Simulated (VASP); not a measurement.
Level of theory: revPBE GGA, VASP's PBE PAW potentials (set 64) (plane waves; VASP).

VASP input:

**INCAR**
```
! general
SYSTEM=Al
PREC  =Accurate
ENCUT =520
LREAL =.FALSE.
LASPH =.TRUE.
ICHARG=11

! electronic loop
EDIFF =1E-7
NELM  =100
ALGO  =Normal

! smearing
ISMEAR=0
SIGMA =0.05

! functional
GGA   =RE

! output
LWAVE =.FALSE.
LCHARG=.FALSE.
LORBIT=11
```

POSCAR:
```
Al
1.0
  0.0000000000   2.0266889392   2.0266889392
  2.0266889392   0.0000000000   2.0266889392
  2.0266889392   2.0266889392   0.0000000000
Al
1
Direct
  0.0000000000   0.0000000000   0.0000000000
```

### KPOINTS
```
k-points along high-symmetry lines
15
Line-mode
Reciprocal
  0.000000   0.000000   0.000000 ! GAMMA
  0.500000   0.000000   0.500000 ! X

  0.500000   0.000000   0.500000 ! X
  0.625000   0.250000   0.625000 ! U

  0.375000   0.375000   0.750000 ! K
  0.000000   0.000000   0.000000 ! GAMMA

  0.000000   0.000000   0.000000 ! GAMMA
  0.500000   0.500000   0.500000 ! L

  0.500000   0.500000   0.500000 ! L
  0.500000   0.250000   0.750000 ! W

  0.500000   0.250000   0.750000 ! W
  0.500000   0.000000   0.500000 ! X
```

POTCAR, in this order: Al (PBE.64 set). Program: vasp_std. Read from the step before: CHGCAR.

The run wrote:

### OSZICAR
```
       N       E                     dE             d eps       ncg     rms          rms(c)
DAV:   1    -0.997376737310E+00   -0.99738E+00   -0.78509E+02   930   0.306E+02
DAV:   2    -0.318015138148E+01   -0.21828E+01   -0.20565E+01  1105   0.294E+01
DAV:   3    -0.320666538854E+01   -0.26514E-01   -0.26029E-01  1265   0.382E+00
DAV:   4    -0.320677555911E+01   -0.11017E-03   -0.11009E-03  1275   0.244E-01
DAV:   5    -0.320677597946E+01   -0.42035E-06   -0.42103E-06  1270   0.130E-02
DAV:   6    -0.320677598327E+01   -0.38150E-08   -0.44216E-08  1345   0.115E-03
   1 F= -.32067760E+01 E0= -.32058327E+01  d E =-.188666E-02
```

**OUTCAR**
```
 val. band max:        7.0938522958   @ k =   0.5000   0.1429   0.6429

 cond. band min:       7.1355498348   @ k =   0.5000   0.2500   0.7500



 k-point     1 :       0.0000    0.0000    0.0000
  band No.  band energies     occupation
      1      -3.0933      2.00000
      2      20.5296      0.00000
      3      20.5296      0.00000
      4      20.5296      0.00000
      5      22.0590      0.00000

 k-point     2 :       0.0357    0.0000    0.0357
  band No.  band energies     occupation
      1      -3.0474      2.00000
      2      19.9985      0.00000
      3      19.9985      0.00000
      4      20.1744      0.00000
      5      21.9443      0.00000

 k-point     3 :       0.0714    0.0000    0.0714
  band No.  band energies     occupation
      1      -2.9095      2.00000
      2      19.1283      0.00000
      3      19.1283      0.00000
      4      19.3964      0.00000
      5      21.6267      0.00000

 k-point     4 :       0.1071    0.0000    0.1071
  band No.  band energies     occupation
      1      -2.6800      2.00000
      2      18.2642      0.00000
      3      18.2642      0.00000
      4      18.5110      0.00000
      5      21.1673      0.00000

 k-point     5 :       0.1429    0.0000    0.1429
  band No.  band energies     occupation
      1      -2.3594      2.00000
      2      17.4570      0.00000
      3      17.4570      0.00000
      4      17.6378      0.00000
      5      20.6288      0.00000

 k-point     6 :       0.1786    0.0000    0.1786
  band No.  band energies     occupation
      1      -1.9482      2.00000
      2      16.7197      0.00000
      3      16.7197      0.00000
      4      16.8192      0.00000
      5      19.7702      0.00000

 k-point     7 :       0.2143    0.0000    0.2143
  band No.  band energies     occupation
      1      -1.4474      2.00000
      2      16.0570      0.00000
      3      16.0570      0.00000
      4      16.0725      0.00000
...
```

The density is held fixed in this step, so its total energy and stress have no physical meaning.

Al is a metal: the band edges printed are only the highest filled and lowest empty levels among the k-points of the path, and don't show a gap. The occupations come from filling these points alone, so they don't give the true Fermi level either.

The crystal is Al in the fcc structure. It was relaxed first.
